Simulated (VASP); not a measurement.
Calculation: LDA (Ceperley-Alder, Perdew-Zunger), VASP's LDA PAW potentials (set 64) (plane waves; VASP).

Input for VASP

### INCAR
```
! general
SYSTEM  = FeGe
PREC    = Accurate
ENCUT   = 400
LREAL   = .False.
LASPH   = .True.   ! aspherical one-centre terms

! electronic loop
EDIFF   = 1E-6   ! SCF stop (eV)
NELM    = 100   ! most electronic steps
ALGO    = Normal
LMAXMIX = 4   ! l cut-off of mixed one-centre charges

! smearing
ISMEAR  = 0   ! Gaussian
SIGMA   = 0.05

! spin
ISPIN   = 2   ! spin-polarised
MAGMOM  = 4*1.2 4*0.0

! ions
IBRION  = 2   ! conjugate gradients
NSW     = 60   ! most ionic steps
ISIF    = 3   ! ions, shape and volume
EDIFFG  = -0.02   ! ionic stop

! output
LWAVE   = .False.
LCHARG  = .False.
LORBIT  = 10
```

File KPOINTS:
```
Automatic mesh
0
Gamma
5 5 5
0 0 0
```

POSCAR:
```
FeGe
1
    4.5384339128     0.0000000000    -0.0000000000
   -0.0000000000     4.5384339128     0.0000000000
    0.0000000000     0.0000000000     4.5384339128
Fe Ge
4 4
Direct
  0.8648900563   0.6351099437   0.3648900563
  0.3648900563   0.8648900563   0.6351099437
  0.1351099437   0.1351099437   0.1351099437
  0.6351099437   0.3648900563   0.8648900563
  0.1614488420   0.3385511580   0.6614488420
  0.6614488420   0.1614488420   0.3385511580
  0.8385511580   0.8385511580   0.8385511580
  0.3385511580   0.6614488420   0.1614488420
```

POTCAR, in this order: Fe Ge_d (LDA.64 set). Program: vasp_std.

What VASP printed:

### OSZICAR
```
       N       E                     dE             d eps       ncg     rms          rms(c)
DAV:   1     0.922154135880E+03    0.92215E+03   -0.30377E+04  2652   0.376E+03
DAV:   2     0.137286920374E+03   -0.78487E+03   -0.75547E+03  2376   0.905E+02
DAV:   3    -0.496989431095E+02   -0.18699E+03   -0.17786E+03  2376   0.273E+02
DAV:   4    -0.647685675821E+02   -0.15070E+02   -0.14812E+02  2956   0.883E+01
DAV:   5    -0.651837092706E+02   -0.41514E+00   -0.41335E+00  2922   0.173E+01    0.265E+01
DAV:   6    -0.676395847910E+02   -0.24559E+01   -0.85741E+01  3138   0.792E+01    0.234E+01
DAV:   7    -0.599952444090E+02    0.76443E+01   -0.39926E+01  2854   0.592E+01    0.646E+00
DAV:   8    -0.599125919401E+02    0.82652E-01   -0.32688E+00  2932   0.101E+01    0.266E+00
DAV:   9    -0.598514740816E+02    0.61118E-01   -0.26030E-01  3156   0.486E+00    0.115E+00
DAV:  10    -0.598489577184E+02    0.25164E-02   -0.27580E-02  2988   0.131E+00    0.652E-01
DAV:  11    -0.598511025769E+02   -0.21449E-02   -0.79509E-03  3730   0.738E-01    0.473E-01
DAV:  12    -0.598533975668E+02   -0.22950E-02   -0.20409E-03  3270   0.356E-01    0.475E-01
DAV:  13    -0.598553367958E+02   -0.19392E-02   -0.12416E-03  3482   0.249E-01    0.329E-01
DAV:  14    -0.598556704354E+02   -0.33364E-03   -0.11619E-02  3292   0.796E-01    0.297E-01
DAV:  15    -0.598566890837E+02   -0.10186E-02   -0.29185E-03  3238   0.444E-01    0.425E-02
DAV:  16    -0.598566824065E+02    0.66772E-05   -0.10874E-04  2758   0.600E-02    0.463E-02
DAV:  17    -0.598566555622E+02    0.26844E-04   -0.16157E-05  2626   0.270E-02    0.598E-02
DAV:  18    -0.598566819308E+02   -0.26369E-04   -0.85418E-05  2760   0.711E-02    0.647E-03
DAV:  19    -0.598566824086E+02   -0.47784E-06   -0.43266E-06  2080   0.167E-02
   1 F= -.59856682E+02 E0= -.59854636E+02  d E =-.598567E+02  mag=     0.0004
       N       E                     dE             d eps       ncg     rms          rms(c)
DAV:   1    -0.598575004272E+02   -0.81850E-03   -0.43236E-02  2892   0.166E+00    0.217E-01
DAV:   2    -0.598571815465E+02    0.31888E-03   -0.45163E-03  2990   0.720E-01    0.129E-01
DAV:   3    -0.598568830867E+02    0.29846E-03   -0.13041E-03  2824   0.403E-01    0.795E-02
DAV:   4    -0.598567763904E+02    0.10670E-03   -0.29754E-04  3220   0.168E-01    0.181E-02
DAV:   5    -0.598567721246E+02    0.42658E-05   -0.30141E-05  2610   0.632E-02    0.845E-03
DAV:   6    -0.598567716713E+02    0.45326E-06   -0.17925E-06  1580   0.131E-02
   2 F= -.59856772E+02 E0= -.59854752E+02  d E =-.892627E-04  mag=    -0.0000
```

**OUTCAR**
```
------------------------ aborting loop because EDIFF is reached ----------------------------------------
  FORCE on cell =-STRESS in cart. coord.  units (eV):
  Direction    XX          YY          ZZ          XY          YZ          ZX
  --------------------------------------------------------------------------------------
  Total        0.0615162      0.0615162      0.0615162     -0.0000000      0.0000000      0.0000000
  in kB        1.0553566      1.0553566      1.0553566     -0.0000000      0.0000000      0.0000000
  external PRESSURE =       1.0553566 kB  Pullay stress =       0.0000000 kB
  volume of cell :       93.39
      direct lattice vectors                 reciprocal lattice vectors
     4.536980656 -0.000000000  0.000000000     0.220410902 -0.000000000  0.000000000
     0.000000000  4.536980656  0.000000000     0.000000000  0.220410902 -0.000000000
    -0.000000000  0.000000000  4.536980656    -0.000000000 -0.000000000  0.220410902
 POSITION                                       TOTAL-FORCE (eV/Angst)
 -----------------------------------------------------------------------------------
      3.92480      2.88067      1.65631         0.005801     -0.005801      0.005801
      1.65631      3.92480      2.88067         0.005801      0.005801     -0.005801
      0.61218      0.61218      0.61218        -0.005801     -0.005801     -0.005801
      2.88067      1.65631      3.92480        -0.005801      0.005801      0.005801
      0.73245      1.53604      3.00094         0.000658     -0.000658      0.000658
      3.00094      0.73245      1.53604         0.000658      0.000658     -0.000658
      3.80453      3.80453      3.80453        -0.000658     -0.000658     -0.000658
      1.53604      3.00094      0.73245        -0.000658      0.000658      0.000658
 -----------------------------------------------------------------------------------
    total drift:                                0.000001      0.000001      0.000000
  FREE ENERGIE OF THE ION-ELECTRON SYSTEM (eV)
  ---------------------------------------------------
  free  energy   TOTEN  =       -59.8567716713 eV

  energy  without entropy=      -59.8527328074  energy(sigma->0) =      -59.85475224

 total charge

# of ion       s       p       d       tot
------------------------------------------
    1        0.410   0.574   6.590   7.574
    2        0.410   0.574   6.590   7.574
    3        0.410   0.574   6.590   7.574
    4        0.410   0.574   6.590   7.574
    5        1.127   1.334  10.160  12.621
    6        1.127   1.334  10.160  12.621
    7        1.127   1.334  10.160  12.621
    8        1.127   1.334  10.160  12.621
--------------------------------------------------
tot          6.149   7.631  67.001  80.781

 magnetization (x)

# of ion       s       p       d       tot
------------------------------------------
    1       -0.000  -0.000  -0.000  -0.000
    2       -0.000  -0.000  -0.000  -0.000
    3       -0.000  -0.000  -0.000  -0.000
    4       -0.000  -0.000  -0.000  -0.000
    5        0.000   0.000   0.000   0.000
    6        0.000   0.000   0.000   0.000
    7        0.000   0.000   0.000   0.000
    8        0.000   0.000   0.000   0.000
--------------------------------------------------
tot          0.000   0.000  -0.000  -0.000

 reached required accuracy - stopping structural energy minimisation
```
(Selected blocks of OUTCAR.)

### CONTCAR
```
FeGe
   1.00000000000000
     4.5369806555661416   -0.0000000000000000    0.0000000000000000
     0.0000000000000000    4.5369806555661416    0.0000000000000000
    -0.0000000000000000    0.0000000000000000    4.5369806555661416
  Fe              Ge
     4     4
Direct
     0.8650684804290714    0.6349315195709286    0.3650684804290713
     0.3650684804290713    0.8650684804290714    0.6349315195709286
     0.1349315195709287    0.1349315195709287    0.1349315195709287
     0.6349315195709286    0.3650684804290713    0.8650684804290714
     0.1614395631364388    0.3385604368635612    0.6614395631364388
     0.6614395631364388    0.1614395631364388    0.3385604368635612
     0.8385604368635612    0.8385604368635612    0.8385604368635612
     0.3385604368635612    0.6614395631364388    0.1614395631364388
```

The compound is FeGe in the B20 structure. This run relaxes it. The starting moments on Fe collapsed to zero, so the cell and energy are those of a non-magnetic state, whereas real B20 FeGe is a helimagnet at low temperature. No other starting moments were tried here. Symmetry was kept, so distortions that lower it aren't found. The start is the result of an earlier pass.
